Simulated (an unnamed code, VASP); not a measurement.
# GeCl2 in two plane-wave programs

Aim: how closely do two programs agree when they are given the same cell, functional and k mesh? The cell is generated by rule, not measured, and may not be a known phase. The cell is taken from a series of runs on this material, whose earlier steps may have relaxed, scaled, displaced or heated it; both programs get it as it stands.

Calculated with the unnamed code; plane waves, with VASP 6.6.1 beside it; PBEsol.

The structure was built from a prototype and need not be the compound's stable phase.

## Step 1: The starting structure

Symmetry: Cmcm, No. 63, orthorhombic system. The conventional cell has a = 6.490 Å, b = 6.490 Å, c = 6.490 Å, α = 90.00°, β = 90.00°, γ = 90.00°. Nearest to Ge lie 4 Cl at 2.44 Å. Nearest to Cl lie 2 Ge at 2.44 Å. Farther neighbours and most contacts between anions are not listed.

## Step 2: VASP: single point, PBEsol, pair 1

A single point takes one fixed geometry, so differences don't come from the geometry; what else differs is listed under the comparison.

Lines of VASP's logs that name or quote its potential files are left out.

Input file INCAR:

```
SYSTEM = GeCl2
PREC = Accurate
ENCUT = 500
EDIFF = 1E-06
NELM = 120
ISMEAR = 0
SIGMA = 0.02
LREAL = .FALSE.
ALGO = Normal
GGA = PS
NBANDS = 34
LORBIT = 11
LWAVE = .FALSE.
LCHARG = .FALSE.
ISIF = 2
LASPH = .TRUE.
GGA_COMPAT = .FALSE.
EFERMI = MIDGAP
KPAR = 2
```

Input file POSCAR:

```
GeCl2
1.0
    0.0000000000     -3.2449479433     -3.2449479433
    0.0000000000      3.2449479433     -3.2449479433
    6.4898958866      0.0000000000      0.0000000000
Ge Cl
2 4
Direct
    0.5924514061      0.5924514061      0.5000000000
    0.9075485939      0.9075485939      0.0000000000
    0.9815986859      0.5184013141      0.7500000000
    0.5184013141      0.9815986859      0.2500000000
    0.9815986859      0.5184013141      0.2500000000
    0.5184013141      0.9815986859      0.7500000000
```

Input file KPOINTS:

```
Automatic mesh
0
Gamma
6 6 4
0 0 0
```

The projector-augmented-wave data sets are Ge_d and Cl (PBE family, release 64).

Command:

```console
> mpirun -np 2 vasp_std
```

Numbers of over 12 decimals in the logs are rounded to 6 here.

Log:

```text
[banner, memory and clock lines left out]
running    2 mpi-ranks, on    1 nodes
 distrk:  each k-point on    1 cores,    2 groups
 distr:  one band on    1 cores,    1 groups

 POSCAR found type information on POSCAR GeCl
 POSCAR found :  2 types and       6 ions
|                                                                             |
|               ----> ADVICE to this user running VASP <----                  |
|                                                                             |
|     You enforced a specific xc type in the INCAR file but a different       |
|     [... a line on the potential file left out ...]
|     I HOPE YOU KNOW WHAT YOU ARE DOING!                                     |
|                                                                             |

 LDA part: xc-table for (Slater+PW92), standard interpolation
 POSCAR, INCAR and KPOINTS ok, starting setup
 FFT: planning ... GRIDC
 FFT: planning ... GRID_SOFT
 FFT: planning ... GRID
 WAVECAR not read
 entering main loop
       N       E                     dE             d eps       ncg     rms          rms(c)
DAV:   1     0.608790193121E+03    0.60879E+03   -0.24873E+04  3286   0.306E+03
DAV:   2     0.910260320566E+02   -0.51776E+03   -0.50345E+03  2868   0.793E+02
DAV:   3    -0.152473274437E+02   -0.10627E+03   -0.10401E+03  3198   0.202E+02
DAV:   4    -0.218961987787E+02   -0.66489E+01   -0.66146E+01  3160   0.611E+01
DAV:   5    -0.220983819037E+02   -0.20218E+00   -0.20190E+00  3392   0.106E+01    0.114E+01
DAV:   6    -0.215683302273E+02    0.53005E+00   -0.95079E-01  3708   0.751E+00    0.710E+00
DAV:   7    -0.215398350389E+02    0.28495E-01   -0.41729E-01  3478   0.337E+00    0.173E+00
DAV:   8    -0.215362880310E+02    0.35470E-02   -0.64667E-02  3584   0.228E+00    0.297E-01
DAV:   9    -0.215367643033E+02   -0.47627E-03   -0.50660E-03  3512   0.639E-01    0.856E-02
DAV:  10    -0.215369575694E+02   -0.19327E-03   -0.45626E-04  3148   0.130E-01    0.417E-02
DAV:  11    -0.215370620140E+02   -0.10444E-03   -0.89263E-05  3420   0.483E-02    0.142E-02
DAV:  12    -0.215370836994E+02   -0.21685E-04   -0.20840E-05  2762   0.212E-02    0.507E-03
DAV:  13    -0.215370890558E+02   -0.53564E-05   -0.81980E-06  2758   0.168E-02    0.301E-03
DAV:  14    -0.215370891524E+02   -0.96612E-07   -0.63746E-07  2158   0.504E-03
   1 F= -.21537089E+02 E0= -.21537089E+02  d E =0.000000E+00
```

Parts of OUTCAR (step 2):

```text
ion  position               nearest neighbor table
   1  0.592  0.592  0.500-   3 2.44   4 2.44   5 2.44   6 2.44
   2  0.908  0.908  0.000-   3 2.44   4 2.44   5 2.44   6 2.44
   3  0.982  0.518  0.750-   1 2.44   2 2.44
   4  0.518  0.982  0.250-   1 2.44   2 2.44
   5  0.982  0.518  0.250-   1 2.44   2 2.44
   6  0.518  0.982  0.750-   1 2.44   2 2.44

  LATTYP: Found a simple tetragonal cell.
 ALAT       =     4.5890493906
 C/A-ratio  =     1.4142135624

 Subroutine GETGRP returns: Found  8 space group operations
 (whereof  4 operations were pure point group operations)

The static configuration has the point symmetry C_2v.
 The point group associated with its full space group is D_2h.

 Found     39 irreducible k-points:

   k-points           NKPTS =     39   k-points in BZ     NKDIM =     39   number of bands    NBANDS=     34

   dimension x,y,z NGX =    36 NGY =   36 NGZ =   48
   dimension x,y,z NGXF=    72 NGYF=   72 NGZF=   96

   ENCUT  =  500.0 eV  36.75 Ry    6.06 a.u.   8.37  8.37 11.83*2*pi/ulx,y,z

   NELECT =      56.0000    total number of electrons

 k-points in reciprocal lattice and weights: Automatic mesh
   0.00000000  0.00000000  0.00000000       0.007
   0.16666667  0.00000000  0.00000000       0.028
   0.33333333  0.00000000  0.00000000       0.028
   0.50000000  0.00000000  0.00000000       0.014
   0.16666667  0.16666667  0.00000000       0.014
  -0.16666667  0.16666667  0.00000000       0.014
   0.33333333  0.16666667  0.00000000       0.028
  -0.16666667  0.33333333  0.00000000       0.028
   0.50000000  0.16666667  0.00000000       0.028
[...]
0.50000000  0.33333333  0.50000000       0.028
   0.50000000  0.50000000  0.50000000       0.007

 average (electrostatic) potential at core
       1 -75.6847       2 -75.6847       3 -92.4944       4 -92.4944       5 -92.4944
       6 -92.4944

 E-fermi :   3.5838

 k-point     1 :       0.0000    0.0000    0.0000
  band No.  band energies     occupation
    ...
     24       0.4717      2.00000
     25       1.3260      2.00000
     26       1.3831      2.00000
     27       1.4290      2.00000
     28       2.0645      2.00000
     29       4.6722      0.00000
     30       5.5624      0.00000
     31       6.3019      0.00000
     32       6.6780      0.00000
     33       6.9192      0.00000
    ...

 k-point     2 :       0.1667    0.0000    0.0000
  band No.  band energies     occupation
    ...
     24       0.9469      2.00000
     25       1.0844      2.00000
     26       1.2579      2.00000
     27       1.3900      2.00000
     28       2.1551      2.00000
     29       4.8271      0.00000
     30       5.6004      0.00000
     31       6.5585      0.00000
     32       6.8866      0.00000
     33       7.1321      0.00000
    ...

 k-point     3 :       0.3333    0.0000    0.0000
  band No.  band energies     occupation
    ...
     24       0.6997      2.00000
     25       1.0009      2.00000
     26       1.2826      2.00000
     27       1.4994      2.00000
     28       2.3564      2.00000
     29       5.3161      0.00000
     30       5.8224      0.00000
     31       6.7184      0.00000
     32       7.2210      0.00000
     33       7.9365      0.00000
    ...

  Total        4.0889268      7.2576241      5.6810534      0.0000000      0.0000000      0.0000000
  in kB       47.9332329     85.0788989     66.5972449      0.0000000      0.0000000      0.0000000
  external PRESSURE =      66.5364589 kB  Pullay stress =       0.0000000 kB

  energy-cutoff  :      500.00
  volume of cell :      136.67
      direct lattice vectors                 reciprocal lattice vectors
     0.000000000 -3.244947943 -3.244947943     0.000000000 -0.154085677 -0.154085677
     0.000000000  3.244947943 -3.244947943     0.000000000  0.154085677 -0.154085677
     6.489895887  0.000000000  0.000000000     0.154085677  0.000000000  0.000000000

 POSITION                                       TOTAL-FORCE (eV/Angst)
 -----------------------------------------------------------------------------------
      3.24495      0.00000     -3.84495        -0.000000     -0.000000      0.958670
      0.00000      0.00000     -5.88990        -0.000000     -0.000000     -0.958670
      4.86742     -1.50305     -4.86742        -0.000000     -0.926207      0.000000
      1.62247      1.50305     -4.86742        -0.000000      0.926207      0.000000
      1.62247     -1.50305     -4.86742         0.000000     -0.926207      0.000000
      4.86742      1.50305     -4.86742        -0.000000      0.926207      0.000000
 -----------------------------------------------------------------------------------
    total drift:                                0.000000     -0.000000     -0.000000

  FREE ENERGIE OF THE ION-ELECTRON SYSTEM (eV)
  ---------------------------------------------------
  free  energy   TOTEN  =       -21.5370891524 eV

  energy  without entropy=      -21.5370891524  energy(sigma->0) =      -21.53708915

 total charge
# of ion       s       p       d       tot
------------------------------------------
    1        1.393   0.645  10.061  12.099
    2        1.393   0.645  10.061  12.099
    3        1.601   3.496   0.000   5.098
    4        1.601   3.496   0.000   5.098
    5        1.601   3.496   0.000   5.098
    6        1.601   3.496   0.000   5.098
--------------------------------------------------
tot          9.191  15.276  20.122  44.589

[... 3 further parts left out ...]
```

The run ends at a pressure of 6.65 GPa, with forces up to 0.96 eV/Å.

## Step 3: unnamed code: single point, PBEsol, pair 1

The unnamed code runs on its default PAW (the set named soft_2) files.

The same cell, functional, mesh and smearing now go to the unnamed code, which takes its cutoff from its data sets.

Input file input.yaml:

```yaml
crystal:
  lattice:
    - [0.0, -3.2449479433, -3.2449479433]
    - [0.0, 3.2449479433, -3.2449479433]
    - [6.4898958866, 0.0, 0.0]
  atoms:
    - { symbol: Ge, position: [0.5924514061, 0.5924514061, 0.5] }
    - { symbol: Ge, position: [-0.0924514061, -0.0924514061, 0.0] }
    - { symbol: Cl, position: [-0.0184013141, 0.5184013141, 0.75] }
    - { symbol: Cl, position: [0.5184013141, -0.0184013141, 0.25] }
    - { symbol: Cl, position: [-0.0184013141, 0.5184013141, 0.25] }
    - { symbol: Cl, position: [0.5184013141, -0.0184013141, 0.75] }
kpoints:
  mp_grid: { grid: [6, 6, 4] }
hamiltonian:
  xc: pbesol
scf:
  occupations: { method: gaussian, width: 0.02 }
output:
  forces: true
  stress: true
  eigenvalues: true
```

Command:

```console
> dft run input.yaml --threads 4 --pin off --max-ram 7168MiB --backend cpu --events-out ev --progress --plain --runs-dir out
```

Log:

```text
Engine: dft, aarch64-unknown-linux-gnu
Pseudopotentials: kind: paw
Pseudopotential: Ge, paw, valence charge 14, recommended cutoff 420 eV (normal), Ge.paw
Pseudopotential: Cl, paw, valence charge 7, recommended cutoff 420 eV (normal), Cl.paw
Functional definition: PBEsol
  exchange = pbesol_x
  correlation = pbesol_c
Crystal: 6 atoms, lattice volume = 136.673 Å³
Basis set: ecut = 420 eV, 2701 PW (Γ), exchange–correlation on 64×64×90 points (8 copies of the dense FFT grid, shifted against one another)
Bands: 34, of which v1, the nominal top of the filled ones, is band 28 counted from 1 (27 counted from 0)
Symmetry: 8 space group operations
Space group: Cmcm (ITA 63), of the structure as read, at distance tolerance 5.2e-5 Å
k-points: 39 of 144
Non-local potential: Ge, projectors of the file, l = 0: 2, l = 1: 2, l = 2: 3, l = 3: 1
Non-local potential: Cl, projectors of the file, l = 0: 2, l = 1: 2, l = 2: 2
PAW form: soft (Blöchl's): semilocal exchange-correlation on the pseudo side does not see the compensation charge
PAW frozen core: Ge, regenerated for the run's functional, and the local potential with it (the file was generated under x = pbe(κ = 0.804, μ = 0.219515), c = pbe(β = 0.066725))
PAW frozen core: Cl, regenerated for the run's functional, and the local potential with it (the file was generated under x = pbe(κ = 0.804, μ = 0.219515), c = pbe(β = 0.066725))
PAW one-centre angular grid: Ge, 590 points (default); XC on 64 Gauss nodes
PAW one-centre angular grid: Cl, 110 points (default); XC on 64 Gauss nodes
Initial density: superposition of atomic densities (neutral atoms: chi_scale 0, normalization atom), corrected by the library's trained network
Initial wavefunctions: pseudopotential atomic-orbital guess
Functional: x = pbesol(κ = 0.804, μ = 0.123457), c = pbesol(β = 0.046)
SCF iter   1: F=—  HF=-12753.947862 eV  |F-HF|=—  |Δ(HF+E_count)|=         —  Δρ=5.72e-3  dr2=6.53e-2  ethr=1.77e-3  ⟨swp⟩=7.7  Hψ=5924  notcnv=0
preconditioner: auto → Resta (q_TF=auto, 2.351 Å⁻¹)  ε∞=3.0  [insulator: Δε(μ)=1.975 eV  Ē_g=16.725 eV  σ=0.020 eV  W_gap=1.00  n_scr=28 (ndim 8)  ℏωp=23.8 eV  f_vac=0.092  D(μ)=0.00/eV (n_scr^D=0)  ε∞_Penn≈3.0]
SCF iter   2: F=—  HF=-12753.928602 eV  |F-HF|=—  |Δ(HF+E_count)|=   1.93e-2  Δρ=1.89e-3  dr2=5.06e-3  ethr=1.17e-4  ⟨swp⟩=2.3  Hψ=2223  notcnv=0  defer=71
SCF iter   3: F=—  HF=-12753.928406 eV  |F-HF|=—  |Δ(HF+E_count)|=   1.96e-4  Δρ=6.71e-4  dr2=4.55e-4  ethr=9.03e-6  ⟨swp⟩=2.7  Hψ=2376  notcnv=0  defer=32
automatic band count: iteration 3 solves 33 bands in place of 34: the levels show a gap, and the empty bands left out lie too high to hold charge; the band table lists the bands solved (type scf.n_extra_bands for more)
SCF iter   4: F=—  HF=-12753.928704 eV  |F-HF|=—  |Δ(HF+E_count)|=   2.98e-4  Δρ=2.00e-4  dr2=5.59e-5  ethr=8.12e-7  ⟨swp⟩=2.0  Hψ=2337  notcnv=0  defer=32
SCF iter   5: F=—  HF=-12753.928735 eV  |F-HF|=—  |Δ(HF+E_count)|=   3.12e-5  Δρ=5.75e-5  dr2=6.48e-6  ethr=9.98e-8  ⟨swp⟩=2.0  Hψ=2346  notcnv=0  defer=32
SCF iter   6: F=—  HF=-12753.928748 eV  |F-HF|=—  |Δ(HF+E_count)|=   1.27e-5  Δρ=1.59e-5  dr2=5.44e-7  ethr=1.16e-8  ⟨swp⟩=2.0  Hψ=1924  notcnv=0  defer=32
SCF iter   7: F=-12753.928749 eV  HF=-12753.928749 eV  |F-HF|=1.08e-7  |Δ(HF+E_count)|=   1.52e-6  Δρ=4.24e-6  dr2=4.00e-8  ethr=1.79e-10  ⟨swp⟩=9.3  Hψ=5444  notcnv=0
SCF 1 converged in 7 iterations: F = -12753.928749 eV  dr2 = 4.00e-8
  greatest PAW one-centre occupation: 0.999 electrons in one spin orbital (limit 2), on the Ge atom at site 1 (counted from 0), in its partial waves of l = 2
SCF converged after 7 iterations
Free energy (F): -12753.928749 eV
Harris-Foulkes:  -12753.928749 eV  (|F-HF|=1.08e-7)
Internal energy: -12753.928749 eV  (E = F + TS)
E sigma→0 (E₀):  -12753.928749 eV
Fermi energy:    5.651667 eV
--- Per-component energies (eV) ---
  E_band       = -428.482631
  E_kinetic    = 867.594838
  E_local      = -6385.341050  (includes V_loc(G=0)·N_el)
  E_nonlocal   = 945.313769
  E_hartree    = 2674.706315
  E_xc         = -574.909869
  E_vxc        = -615.808469  (∫ρ·V_xc dr)
  E_paw        = -6511.361409  (= ΣΔE_a)
  E_vpaw       = -589.652122  (= ΣTr[D̂ρ^β])
  E_aug_tail   = 0.000937  (compensation charges beyond the density's cutoff)
  E_ewald      = -3772.081883
  E_core_change = 2.149601  (= ΣΔE_core)
  E_smearing   = -0.000000  (= −TS)
  E_closure    = 0.000000  (closes the sum)
  Σ components = -12753.928749   (vs F -12753.928749, Δ=0.00e0)
--- Forces (eV/Å), atoms counted from 1 ---
  atom   1  Ge     0.00000000     0.00000000     0.94951361
  atom   2  Ge     0.00000000     0.00000000    -0.94951361
  atom   3  Cl     0.00000000    -0.91840819     0.00000000
  atom   4  Cl    -0.00000000     0.91840819     0.00000000
  atom   5  Cl    -0.00000000    -0.91840819     0.00000000
  atom   6  Cl     0.00000000     0.91840819    -0.00000000
  max |Σ_I F_I| component: 1.08e-16 eV/Å
--- Stress (GPa, compression-positive) ---
        4.825687       0.000000       0.000000
        0.000000       8.546150       0.000000
        0.000000       0.000000       6.714353
  P = ⅓ Tr σ = 6.6954 GPa (66.954 kbar)
--- Band table (eV; the first three rows and the last of 39) ---
  k-point 0: bands = [... 24 lower, 3.4006, 3.4601, 3.5016, 4.1264, 6.7434, 7.6151, 8.3531, 8.7379, ... 1 higher]
  k-point 1: bands = [... 24 lower, 3.0617, 3.2778, 3.2958, 4.0372, 7.1614, 8.1336, 8.1368, 8.4310, ... 1 higher]
  k-point 2: bands = [... 24 lower, 3.0529, 3.0529, 3.6607, 3.6607, 7.9581, 7.9581, 8.2802, 8.2802, ... 1 higher]
  k-point 38: bands = [... 24 lower, 3.6567, 3.6567, 4.1221, 4.1221, 8.4246, 8.4246, 9.8929, 9.8929, ... 1 higher]
```

Run time: 2.2 s. Hardware: 4 threads of Arm Neoverse V2, shared host; peak memory 0.49 GiB.

The run ends at a pressure of 6.70 GPa, with forces up to 0.95 eV/Å.

## Step 4: Differences

Known differences besides the potentials themselves: the cutoff is 420 eV in the unnamed code and 500 eV in VASP; the unnamed code makes its cores anew for this functional, VASP keeps those of its PBE data sets. Total energies have different zeros and are not compared.

The two programs side by side:

```
              quantity  unnamed  VASP  difference
        pressure (GPa)    6.70   6.65       +0.04
gap on the k mesh (eV)   2.045  2.037      +0.008
```

Forces (eV/Å; atoms numbered as in POSCAR):

```
atom       unnamed x, y, z          VASP x, y, z
 Ge1   0.000, 0.000, 0.950   0.000, 0.000, 0.959
 Ge2  0.000, 0.000, -0.950  0.000, 0.000, -0.959
 Cl3  0.000, -0.918, 0.000  0.000, -0.926, 0.000
 Cl4   0.000, 0.918, 0.000   0.000, 0.926, 0.000
 Cl5  0.000, -0.918, 0.000  0.000, -0.926, 0.000
 Cl6   0.000, 0.918, 0.000   0.000, 0.926, 0.000
```

The forces differ by 4.8 meV/Å r.m.s., which is 0.9 % of the r.m.s. force of 0.541 eV/Å (both taken over all components). A gap on the mesh is an upper bound, since the band edges may lie between its points.

## Step 5: VASP: single point, PBEsol, pair 2

A single point takes one fixed geometry, so differences don't come from the geometry; what else differs is listed under the comparison.

INCAR is that of step 2.

Input file POSCAR:

```
GeCl2
1.0
    0.0000000000     -3.2449479433     -3.2449479433
    0.0000000000      3.2449479433     -3.2449479433
    6.4898958866      0.0000000000      0.0000000000
Ge Cl
2 4
Direct
    0.4694925925      0.5000000000      0.5000000000
    0.0305074075      0.0000000000      0.0000000000
    0.0060721239      0.5000000000      0.7500000000
    0.4939278761      0.0000000000      0.2500000000
    0.0060721239      0.5000000000      0.2500000000
    0.4939278761      0.0000000000      0.7500000000
```

KPOINTS is that of step 2.

Command:

```console
> mpirun -np 2 vasp_std
```

Log:

```text
[banner, memory and clock lines left out]
running    2 mpi-ranks, on    1 nodes
[...]
[... a notice as in an earlier step ...]

 LDA part: xc-table for (Slater+PW92), standard interpolation
 POSCAR, INCAR and KPOINTS ok, starting setup
[...]
entering main loop
       N       E                     dE             d eps       ncg     rms          rms(c)
DAV:   1     0.592483690405E+03    0.59248E+03   -0.25541E+04  4056   0.306E+03
DAV:   2     0.923079652199E+02   -0.50018E+03   -0.48586E+03  3432   0.783E+02
DAV:   3    -0.154891691031E+02   -0.10780E+03   -0.10485E+03  4066   0.200E+02
DAV:   4    -0.223683328125E+02   -0.68792E+01   -0.68254E+01  3566   0.601E+01
[...]
DAV:  12    -0.217326821836E+02   -0.93806E-05   -0.16388E-05  3952   0.298E-02    0.768E-03
DAV:  13    -0.217326865945E+02   -0.44109E-05   -0.10231E-05  3376   0.250E-02    0.208E-03
DAV:  14    -0.217326864860E+02    0.10853E-06   -0.56373E-07  2146   0.763E-03
   1 F= -.21732686E+02 E0= -.21732686E+02  d E =0.000000E+00
```

Parts of OUTCAR (step 5):

```text
  Total        0.0532383      0.3369563      0.3369563      0.0000000      0.0290981      0.0000000
  in kB        0.6240957      3.9500354      3.9500354      0.0000000      0.3411079      0.0000000
  external PRESSURE =       2.8413888 kB  Pullay stress =       0.0000000 kB

 POSITION                                       TOTAL-FORCE (eV/Angst)
 -----------------------------------------------------------------------------------
      3.24495      0.09899     -3.14595         0.000000      0.136031      0.136031
      0.00000     -0.09899     -0.09899         0.000000     -0.136031     -0.136031
      4.86742      1.60277     -1.64218        -0.001510     -0.001437     -0.001437
      1.62247     -1.60277     -1.60277        -0.001510      0.001437      0.001437
      1.62247      1.60277     -1.64218         0.001510     -0.001437     -0.001437
      4.86742     -1.60277     -1.60277         0.001510      0.001437      0.001437
 -----------------------------------------------------------------------------------
    total drift:                               -0.000000      0.000000     -0.000000

  FREE ENERGIE OF THE ION-ELECTRON SYSTEM (eV)
  ---------------------------------------------------
  free  energy   TOTEN  =       -21.7326864860 eV

  energy  without entropy=      -21.7326864860  energy(sigma->0) =      -21.73268649

[... 1 part as in an earlier step ...]

[... 2 further parts left out ...]
[key lines of the parts left out:]
E-fermi :   3.4942
```

The run ends at a pressure of 0.28 GPa, with forces up to 0.19 eV/Å.

(Part 1 of 2 ends here.)

[Lines on the potential files, build, host, timing and source positions are cut from VASP's logs without a mark.]

[Logs are printed without paths, hosts, clocks, repeated set-up lines and the standing remarks that a program may print on its own settings, such as how far it seeks lower states.]

[Hosts, paths, dates, database ids (printed as entryN), source tags and the programs' standing remarks are cut or masked in the printed files.]

[VASP runs that did not converge can be left out without a line of their own.]
